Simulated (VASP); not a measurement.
All values below come from PBE GGA, VASP's PBE PAW potentials (set 64) (plane waves; VASP).

VASP input:

File POSCAR:
```
Ti
1
    1.4642234512    -2.5361094687     0.0000000000
    1.4642234512     2.5361094687     0.0000000000
    0.0000000000     0.0000000000     4.6422583589
Ti
2
Direct
  0.3333330000   0.6666670000   0.2500000000
  0.6962398560   0.3037601440   0.7500000000
```

INCAR:
```
ISIF  =  2   ! forces and stress, cell fixed
LWAVE  =  F
EDIFF  =  1E-7   ! SCF stop (eV)
LMAXMIX  =  4   ! l cut-off of mixed one-centre charges
NELM  =  100   ! most electronic steps
SIGMA  =  0.1
ALGO  =  Normal   ! blocked Davidson
GGA  =  PE
SYSTEM  =  Ti
PREC  =  Accurate
LREAL  =  F   ! projection in real space or not
LCHARG  =  F
ISMEAR  =  1
ENCUT  =  480
LASPH  =  T
```

### KPOINTS
```
Regular mesh
0
Gamma
 14 14 8
```

POTCAR, in this order: Ti_sv (PBE.64 set). Program: vasp_std.

The resulting files:

**OUTCAR**
```
 ion  position               nearest neighbor table
   1  0.333  0.667  0.250-   2 2.83   2 2.83   2 2.83   2 2.83
   2  0.696  0.304  0.750-   1 2.83   1 2.83   1 2.83   1 2.83
  LATTYP: Found a hexagonal cell.
 ALAT       =     2.9284469523
 C/A-ratio  =     1.5852287696
 Subroutine PRICEL returns:
 Original cell was already a primitive cell.
 Subroutine GETGRP returns: Found  8 space group operations
The static configuration has the point symmetry C_1h.
 The point group associated with its full space group is D_2h.
The dynamic configuration has the point symmetry C_1h.
 Subroutine INISYM returns: Found  8 space group operations
 Subroutine IBZKPT returns following result:
 Found    285 irreducible k-points:

 Following reciprocal coordinates:
            Coordinates               Weight
  0.000000  0.000000  0.000000      1.000000
  0.071429  0.000000  0.000000      4.000000
 -0.071429  0.071429  0.000000      2.000000
  0.142857  0.000000  0.000000      4.000000
 -0.142857  0.142857  0.000000      2.000000
  0.214286  0.000000  0.000000      4.000000
 -0.214286  0.214286  0.000000      2.000000
...
```

OSZICAR:
```
       N       E                     dE             d eps       ncg     rms          rms(c)
DAV:   1     0.243098585970E+03    0.24310E+03   -0.13072E+04  9136   0.178E+03
DAV:   2     0.104637627397E+02   -0.23263E+03   -0.23128E+03  9472   0.484E+02
DAV:   3    -0.165095105009E+02   -0.26973E+02   -0.26780E+02 17880   0.134E+02
DAV:   4    -0.176384022661E+02   -0.11289E+01   -0.11288E+01  9384   0.287E+01
DAV:   5    -0.177018172782E+02   -0.63415E-01   -0.63413E-01 15136   0.469E+00    0.119E+01
DAV:   6    -0.156453459582E+02    0.20565E+01   -0.77889E+00 10784   0.326E+01    0.303E+00
DAV:   7    -0.156337450755E+02    0.11601E-01   -0.79505E-01 13752   0.760E+00    0.204E+00
DAV:   8    -0.156622227753E+02   -0.28478E-01   -0.22059E-01 10784   0.623E+00    0.700E-01
DAV:   9    -0.156530329235E+02    0.91899E-02   -0.53501E-02 10992   0.266E+00    0.636E-02
DAV:  10    -0.156532731092E+02   -0.24019E-03   -0.23517E-03 14576   0.396E-01    0.873E-02
DAV:  11    -0.156533171363E+02   -0.44027E-04   -0.18279E-04 10472   0.123E-01    0.260E-02
DAV:  12    -0.156533079191E+02    0.92172E-05   -0.34413E-05 13128   0.483E-02    0.755E-03
DAV:  13    -0.156533086159E+02   -0.69683E-06   -0.86578E-07 11040   0.961E-03    0.229E-03
DAV:  14    -0.156533091774E+02   -0.56153E-06   -0.30495E-07 10672   0.511E-03    0.667E-04
DAV:  15    -0.156533092405E+02   -0.63065E-07   -0.38849E-08  5952   0.188E-03
   1 F= -.15653309E+02 E0= -.15653436E+02  d E =0.380161E-03
```

**OUTCAR**
```
------------------------ aborting loop because EDIFF is reached ----------------------------------------
  FORCE on cell =-STRESS in cart. coord.  units (eV):
  Direction    XX          YY          ZZ          XY          YZ          ZX
  --------------------------------------------------------------------------------------
  Total        0.4235397     -0.2396659      0.1441562      0.0000000      0.0000000      0.0000000
  in kB       19.6820352    -11.1373566      6.6989902      0.0000000      0.0000000      0.0000000
  external PRESSURE =       5.0812229 kB  Pullay stress =       0.0000000 kB
  volume of cell :       34.48
      direct lattice vectors                 reciprocal lattice vectors
     1.464223451 -2.536109469  0.000000000     0.341477935 -0.197152373  0.000000000
     1.464223451  2.536109469  0.000000000     0.341477935  0.197152373  0.000000000
     0.000000000  0.000000000  4.642258359     0.000000000  0.000000000  0.215412397
 POSITION                                       TOTAL-FORCE (eV/Angst)
 -----------------------------------------------------------------------------------
      1.46422      0.84537      1.16056         0.000000     -0.229141     -0.000000
      1.46422     -0.99537      3.48169         0.000000      0.229141      0.000000
 -----------------------------------------------------------------------------------
    total drift:                               -0.000000     -0.000007     -0.000000
  FREE ENERGIE OF THE ION-ELECTRON SYSTEM (eV)
  ---------------------------------------------------
  free  energy   TOTEN  =       -15.6533092405 eV

  energy  without entropy=      -15.6536894018  energy(sigma->0) =      -15.65343596
```
(Selected blocks of OUTCAR.)

The compound is Ti in the hcp structure. This cell was strained or had an atom moved on purpose.
